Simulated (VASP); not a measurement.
Computed with PBE GGA with D3 dispersion (zero damping), VASP's PBE PAW potentials (set 64) (plane waves; VASP).

Input for VASP

File KPOINTS:
```
k-points along high-symmetry lines
15
Line-mode
Reciprocal
  0.000000   0.000000   0.000000 ! GAMMA
  0.500000   0.000000   0.500000 ! X

  0.500000   0.000000   0.500000 ! X
  0.625000   0.250000   0.625000 ! U

  0.375000   0.375000   0.750000 ! K
  0.000000   0.000000   0.000000 ! GAMMA

  0.000000   0.000000   0.000000 ! GAMMA
  0.500000   0.500000   0.500000 ! L

  0.500000   0.500000   0.500000 ! L
  0.500000   0.250000   0.750000 ! W

  0.500000   0.250000   0.750000 ! W
  0.500000   0.000000   0.500000 ! X
```

INCAR:
```
SYSTEM = Mg2Sn
PREC = Accurate
ENCUT = 520
EDIFF = 1E-7
NELM = 100
ALGO = Normal
LREAL = .FALSE.
LASPH = .TRUE.
ISMEAR = 0
SIGMA = 0.05
GGA = PE
IVDW = 11
LMAXMIX = 4
LWAVE = .FALSE.
LCHARG = .FALSE.
LORBIT = 11
ICHARG = 11
```

**POSCAR**
```
Mg2Sn
1
    0.0000000000     3.3698040676     3.3698040676
    3.3698040676     0.0000000000     3.3698040676
    3.3698040676     3.3698040676    -0.0000000000
Mg Sn
2 1
Direct
  0.2500000000   0.2500000000   0.2500000000
  0.7500000000   0.7500000000   0.7500000000
  0.0000000000   1.0000000000   0.0000000000
```

POTCAR, in this order: Mg Sn_d (PBE.64 set). Program: vasp_std. Read from the step before: CHGCAR.

What VASP printed:

File OSZICAR:
```
       N       E                     dE             d eps       ncg     rms          rms(c)
DAV:   1     0.883722227303E+02    0.88372E+02   -0.85176E+03  2340   0.143E+03
DAV:   2     0.414251572639E+00   -0.87958E+02   -0.85717E+02  2370   0.309E+02
DAV:   3    -0.597858262847E+01   -0.63928E+01   -0.62017E+01  3019   0.812E+01
DAV:   4    -0.614244416190E+01   -0.16386E+00   -0.16267E+00  2826   0.138E+01
DAV:   5    -0.614861206897E+01   -0.61679E-02   -0.61665E-02  3253   0.246E+00
DAV:   6    -0.614886685184E+01   -0.25478E-03   -0.25478E-03  3138   0.409E-01
DAV:   7    -0.614886986122E+01   -0.30094E-05   -0.30097E-05  3269   0.431E-02
DAV:   8    -0.614886994219E+01   -0.80970E-07   -0.80707E-07  2853   0.609E-03
   1 F= -.68118088E+01 E0= -.68089381E+01  d E =-.574151E-02
```

File OUTCAR:
```
 val. band max:        4.3255468863   @ k =   0.5000   0.0357   0.5357

 cond. band min:       4.3353838625   @ k =   0.0357   0.0357   0.0357



 k-point     1 :       0.0000    0.0000    0.0000
  band No.  band energies     occupation
      1     -16.6131      2.00000
      2     -16.6131      2.00000
      3     -16.6131      2.00000
      4     -16.5733      2.00000
      5     -16.5733      2.00000
      6      -4.8003      2.00000
      7       4.3541      0.49221
      8       4.3541      0.49220
      9       4.3541      0.49220
     10       5.8246      0.00000
     11       6.5070      0.00000
     12       6.5070      0.00000
     13       6.5070      0.00000

 k-point     2 :       0.0357    0.0000    0.0357
  band No.  band energies     occupation
      1     -16.6131      2.00000
      2     -16.6130      2.00000
      3     -16.6130      2.00000
      4     -16.5733      2.00000
      5     -16.5733      2.00000
      6      -4.7862      2.00000
      7       4.1994      1.99977
      8       4.2878      1.76561
      9       4.2878      1.76560
     10       5.9878      0.00000
     11       6.4258      0.00000
     12       6.5950      0.00000
     13       6.5950      0.00000

 k-point     3 :       0.0714    0.0000    0.0714
  band No.  band energies     occupation
      1     -16.6133      2.00000
      2     -16.6127      2.00000
      3     -16.6127      2.00000
      4     -16.5734      2.00000
      5     -16.5732      2.00000
      6      -4.7442      2.00000
      7       3.8533      2.00000
      8       4.1161      2.00000
      9       4.1161      2.00000
     10       6.2235      0.00000
     11       6.3514      0.00000
     12       6.8312      0.00000
     13       6.8312      0.00000

 k-point     4 :       0.1071    0.0000    0.1071
  band No.  band energies     occupation
      1     -16.6135      2.00000
      2     -16.6123      2.00000
      3     -16.6123      2.00000
      4     -16.5735      2.00000
...
```

The density is held fixed in this step, so its total energy and stress have no physical meaning. Unless said otherwise, spin-orbit coupling is left out, though it shifts the bands of the heavy elements here.

The compound is Mg2Sn in the antifluorite structure. It was relaxed first.
